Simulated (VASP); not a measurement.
These are PBE GGA with D3 dispersion (zero damping), VASP's PBE PAW potentials (set 64) (plane waves; VASP) values and carry that method's errors.

A VASP calculation is set up with these files.

**POSCAR**
```
NbC
1
    0.0000000000     2.2062081502     2.2062081502
    2.2062081502     0.0000000000     2.2062081502
    2.2062081502     2.2062081502     0.0000000000
Nb C
1 1
Direct
  0.0000000000   0.0000000000   0.0000000000
  0.5000000000   0.5000000000   0.5000000000
```

KPOINTS:
```
Automatic
0
Gamma
14 14 14
```

### INCAR
```
LASPH=.TRUE.
ISMEAR=1
NELM=100   ! most electronic steps
LCHARG=.FALSE.
ENCUT=520   ! plane-wave cut-off (eV)
LREAL=.FALSE.
GGA=PE   ! PBE
EDIFF=1E-7   ! SCF stop (eV)
SYSTEM=NbC
SIGMA=0.1   ! width (eV)
IVDW=11   ! D3, zero damping
ALGO=Normal
ISIF=2
PREC=Accurate
LMAXMIX=4
LWAVE=.FALSE.
```

POTCAR, in this order: Nb_sv C (PBE.64 set). Program: vasp_std.

Output

### OUTCAR
```
 ion  position               nearest neighbor table
   1  0.000  0.000  0.000-   2 2.21   2 2.21   2 2.21   2 2.21   2 2.21   2 2.21
   2  0.500  0.500  0.500-   1 2.21   1 2.21   1 2.21   1 2.21   1 2.21   1 2.21
  LATTYP: Found a face centered cubic cell.
 ALAT       =     4.4124163004
 Subroutine PRICEL returns:
 Original cell was already a primitive cell.
 Subroutine GETGRP returns: Found 48 space group operations
The static configuration has the point symmetry O_h .
The dynamic configuration has the point symmetry O_h .
 Subroutine INISYM returns: Found 48 space group operations
 Subroutine IBZKPT returns following result:
 Found    104 irreducible k-points:

 Following reciprocal coordinates:
            Coordinates               Weight
  0.000000  0.000000  0.000000      1.000000
  0.071429  0.000000  0.000000      8.000000
  0.142857  0.000000  0.000000      8.000000
  0.214286  0.000000  0.000000      8.000000
  0.285714  0.000000  0.000000      8.000000
  0.357143  0.000000  0.000000      8.000000
  0.428571  0.000000  0.000000      8.000000
  0.500000  0.000000  0.000000      4.000000
  0.071429  0.071429  0.000000      6.000000
  0.142857  0.071429  0.000000     24.000000
  0.214286  0.071429  0.000000     24.000000
  0.285714  0.071429  0.000000     24.000000
  0.357143  0.071429  0.000000     24.000000
  0.428571  0.071429  0.000000     24.000000
  0.500000  0.071429  0.000000     24.000000
 -0.428571  0.071429  0.000000     24.000000
 -0.357143  0.071429  0.000000     24.000000
 -0.285714  0.071429  0.000000     24.000000
 -0.214286  0.071429  0.000000     24.000000
 -0.142857  0.071429  0.000000     24.000000
 -0.071429  0.071429  0.000000     12.000000
  0.142857  0.142857  0.000000      6.000000
  0.214286  0.142857  0.000000     24.000000
  0.285714  0.142857  0.000000     24.000000
...
```

**OSZICAR**
```
       N       E                     dE             d eps       ncg     rms          rms(c)
DAV:   1     0.149770279178E+03    0.14977E+03   -0.92853E+03  2496   0.142E+03
DAV:   2    -0.146253577852E+02   -0.16440E+03   -0.15720E+03  2836   0.497E+02
DAV:   3    -0.236381676323E+02   -0.90128E+01   -0.86134E+01  3588   0.943E+01
DAV:   4    -0.242033105199E+02   -0.56514E+00   -0.56168E+00  3744   0.242E+01
DAV:   5    -0.242343726691E+02   -0.31062E-01   -0.30807E-01  3916   0.432E+00    0.137E+01
DAV:   6    -0.205918571886E+02    0.36425E+01   -0.18450E+01  3824   0.386E+01    0.400E+00
DAV:   7    -0.204963090278E+02    0.95548E-01   -0.63740E-01  3364   0.877E+00    0.246E+00
DAV:   8    -0.204977114767E+02   -0.14024E-02   -0.11060E-01  3256   0.352E+00    0.603E-01
DAV:   9    -0.204952180875E+02    0.24934E-02   -0.24593E-02  3648   0.111E+00    0.307E-01
DAV:  10    -0.204954408894E+02   -0.22280E-03   -0.13554E-03  3384   0.491E-01    0.101E-01
DAV:  11    -0.204953502459E+02    0.90644E-04   -0.56933E-04  3264   0.180E-01    0.245E-02
DAV:  12    -0.204953505063E+02   -0.26043E-06   -0.28556E-05  3588   0.766E-02    0.592E-03
DAV:  13    -0.204953500739E+02    0.43238E-06   -0.13126E-06  3640   0.103E-02    0.362E-03
DAV:  14    -0.204953501591E+02   -0.85174E-07   -0.76032E-07  3716   0.935E-03
   1 F= -.21166220E+02 E0= -.21165920E+02  d E =-.902493E-03
```

OUTCAR:
```
------------------------ aborting loop because EDIFF is reached ----------------------------------------
 Edisp (eV)   -0.67087
  FORCE on cell =-STRESS in cart. coord.  units (eV):
  Direction    XX          YY          ZZ          XY          YZ          ZX
  --------------------------------------------------------------------------------------
  Total       1.37048     1.37048     1.37048    -0.00000    -0.00000     0.00000
  in kB     102.23854   102.23854   102.23854    -0.00000    -0.00000     0.00000
  external pressure =      102.24 kB  Pullay stress =        0.00 kB
  volume of cell :       21.48
      direct lattice vectors                 reciprocal lattice vectors
     0.000000000  2.206208150  2.206208150    -0.226633194  0.226633194  0.226633194
     2.206208150  0.000000000  2.206208150     0.226633194 -0.226633194  0.226633194
     2.206208150  2.206208150  0.000000000     0.226633194  0.226633194 -0.226633194
  FREE ENERGIE OF THE ION-ELECTRON SYSTEM (eV)
  ---------------------------------------------------
  free  energy   TOTEN  =       -21.1662204312 eV

  energy  without entropy=      -21.1653179382  energy(sigma->0) =      -21.16591960
```
(Selected blocks of OUTCAR.)

The compound is NbC in the rock salt structure. This cell is one point of a volume scan, at 0.97 of the reference volume. The electron count is odd and the run is not spin-polarised, which forces a metal.
